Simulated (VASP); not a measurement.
A convergence study with VASP on Al2Pd (space group Fm-3m): one setting is varied, all else stays as given below, so the limit is that of these other settings.

```yaml
crystal:
  lattice:
    - [0.00000, 2.94954, 2.94954]
    - [2.94954, 0.00000, 2.94954]
    - [2.94954, 2.94954, 0.00000]
  atoms:
    - { symbol: Al, position: [0.25000, 0.25000, 0.25000] }
    - { symbol: Al, position: [0.75000, 0.75000, 0.75000] }
    - { symbol: Pd, position: [0.00000, 0.00000, 0.00000] }
```

Level of theory: PBEsol GGA, VASP's PBE PAW potentials (set 64) (plane waves; VASP 6.6.1). The tightest run used: 550 eV cut-off, 14×14×14 Monkhorst-Pack mesh, first-order Methfessel-Paxton smearing of 0.10 eV, potentials Al Pd.

Question: The settings run are 1×1×1 mesh; 2×2×2 mesh; 3×3×3 mesh; 4×4×4 mesh; 5×5×5 mesh; 6×6×6 mesh; 7×7×7 mesh; 8×8×8 mesh; 9×9×9 mesh; 10×10×10 mesh; 11×11×11 mesh; 12×12×12 mesh; 13×13×13 mesh; 14×14×14 mesh. From which on does the stress (every component) stay within 0.5 GPa of the tightest run?

Answer: From 3×3×3 mesh on: it is off by 0.46 there and by no more than 0.5 in any finer run, while 2×2×2 mesh is off by 1.99.
```csv
setting,E (eV/atom),pressure (GPa),irreducible k-points,difference judged (GPa)
1×1×1 mesh,0.3673,51.90,1,52.57
2×2×2 mesh,-5.2117,1.31,2,1.99
3×3×3 mesh,-5.3290,-1.13,4,0.46
4×4×4 mesh,-5.3176,-0.56,10,0.12
5×5×5 mesh,-5.3114,-0.56,10,0.11
6×6×6 mesh,-5.3290,-0.76,28,0.09
7×7×7 mesh,-5.3172,-0.57,20,0.10
8×8×8 mesh,-5.3268,-0.62,60,0.05
9×9×9 mesh,-5.3304,-0.70,35,0.02
10×10×10 mesh,-5.3278,-0.68,110,0.01
11×11×11 mesh,-5.3250,-0.66,56,0.01
12×12×12 mesh,-5.3262,-0.67,182,0.01
13×13×13 mesh,-5.3273,-0.69,84,0.02
14×14×14 mesh,-5.3275,-0.67,280,0.00
```

The structure comes from a computed database's Al2Pd entry (Fm-3m); how it stands against other phases isn't given here. The cell was not relaxed at this level.
